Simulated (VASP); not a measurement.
A periodic (110) film of BAs (zinc blende) under uniaxial in-plane strain, normal axis and ions relaxed with LDA. Gaps from mBJ in VASP (PAW), over mesh and path in the film cell's folded zone.

```json
[
 {"strain (%)": "-1", "gap (eV)": "1.520"},
 {"strain (%)": "+1", "gap (eV)": "1.649"}
]
```

### Question
Take the line through the two rows and predict the gap at +2 %.

### Answer
The slope is 0.065 eV per cent, which gives 1.585 + (0.065)(+2) = 1.71 eV. The run gave 1.57 eV, -0.14 eV from the line, so the dependence isn't linear over this range; another valley or band may have taken over.

The compound is BAs in the zinc blende structure.
